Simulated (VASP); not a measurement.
OSZICAR of a VASP run on Ba (bcc):

File OSZICAR:
```
       N       E                     dE             d eps       ncg     rms          rms(c)
DAV:   1     0.557037051867E+02    0.55704E+02   -0.41238E+03  3078   0.857E+02
DAV:   2     0.433132499809E+00   -0.55271E+02   -0.54589E+02  3661   0.148E+02
DAV:   3    -0.184832395992E+01   -0.22815E+01   -0.22675E+01  3911   0.345E+01
DAV:   4    -0.190200428236E+01   -0.53680E-01   -0.53631E-01  4833   0.472E+00
DAV:   5    -0.190286280216E+01   -0.85852E-03   -0.85837E-03  4364   0.343E-01    0.161E+00
DAV:   6    -0.190250713521E+01    0.35567E-03   -0.26764E-03  4362   0.619E-01    0.963E-01
DAV:   7    -0.190295547909E+01   -0.44834E-03   -0.64890E-03  3512   0.103E+00    0.432E-02
DAV:   8    -0.190313454196E+01   -0.17906E-03   -0.33586E-04  5068   0.123E-01    0.271E-02
DAV:   9    -0.190314253995E+01   -0.79980E-05   -0.77646E-06  4005   0.293E-02    0.776E-03
DAV:  10    -0.190314461136E+01   -0.20714E-05   -0.49718E-06  4230   0.170E-02    0.187E-03
DAV:  11    -0.190314484762E+01   -0.23626E-06   -0.48112E-07  4375   0.742E-03    0.779E-04
DAV:  12    -0.190314471027E+01    0.13735E-06   -0.27681E-08  2223   0.154E-03    0.886E-05
DAV:  13    -0.190314470797E+01    0.22955E-08   -0.38320E-09  1978   0.437E-04
   1 F= -.19031447E+01 E0= -.19029689E+01  d E =-.527276E-03
```

Q: Which electronic solver shows in the log?

A: It is blocked Davidson (ALGO = Normal, or the opening steps of other solvers). The INCAR had ALGO = Normal.

Q: Can the final energy be trusted as converged?

A: The run converged. It stopped with EDIFF = 1E-7, NELM = 100 (PBE GGA, plane waves, VASP's PBE PAW potentials (set 64)).

The compound is Ba in the bcc structure. This cell was strained or had an atom moved on purpose.
